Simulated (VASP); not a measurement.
A convergence study with VASP on SiNi (space group no. 62 when undisturbed): one setting is varied, all else stays as given below, so the limit is that of these other settings. One atom is moved off its site, so that forces are finite.

```yaml
crystal:
  lattice:
    - [5.15696, 0.00000, 0.00000]
    - [0.00000, 3.33126, 0.00000]
    - [0.00000, 0.00000, 5.58649]
  atoms:
    - { symbol: Si, position: [0.82109, 0.75000, 0.59127] }
    - { symbol: Si, position: [0.17891, 0.25000, 0.41768] }
    - { symbol: Si, position: [0.67891, 0.25000, 0.08232] }
    - { symbol: Si, position: [0.32109, 0.75000, 0.91768] }
    - { symbol: Ni, position: [0.50795, 0.25000, 0.68852] }
    - { symbol: Ni, position: [0.49205, 0.75000, 0.31148] }
    - { symbol: Ni, position: [0.99205, 0.75000, 0.18852] }
    - { symbol: Ni, position: [0.00795, 0.25000, 0.81148] }
```

The numbers are results of PBE GGA, VASP's PBE PAW potentials (set 64) (plane waves; VASP 6.6.1), not measurements. The tightest run used: 720 eV cut-off, 7×10×6 Γ-centred mesh, Gaussian smearing of 0.10 eV, potentials Si Ni.

| setting | E (eV/atom) | pressure (GPa) | largest force (eV/Å) | plane waves |
|---|---|---|---|---|
| ENCUT = 105 | 21.4832 | -1530.08 | 1.162 | 248 |
| ENCUT = 120 | 7.4088 | -931.53 | 1.067 | 296 |
| ENCUT = 135 | 0.0338 | -545.37 | 0.640 | 356 |
| ENCUT = 150 | -3.1842 | -318.77 | 0.558 | 423 |
| ENCUT = 165 | -4.6651 | -186.60 | 0.568 | 477 |
| ENCUT = 180 | -5.3543 | -107.85 | 0.552 | 540 |
| ENCUT = 210 | -5.8153 | -32.06 | 0.459 | 680 |
| ENCUT = 240 | -5.9100 | -6.68 | 0.469 | 840 |

**Question.** These are the cheaper rows. Estimate the results at ENCUT = 720, and how far the last row shown lies from them.

**Answer.** 
```csv
quantity,tightest run,last row shown is off by
E (eV/atom),-5.9473,0.0373
pressure (GPa),3.43,-10.11
largest force (eV/Å),0.479,-0.010
```

Left out are rungs that failed or repeat a setting and relaxations that didn't move; long series are thinned to 24 rows.

The structure comes from a computed database's SiNi entry (space group no. 62). The cell was not relaxed at this level, it is distorted from the ideal structure. The run is not spin-polarised, so no magnetic state was tried.
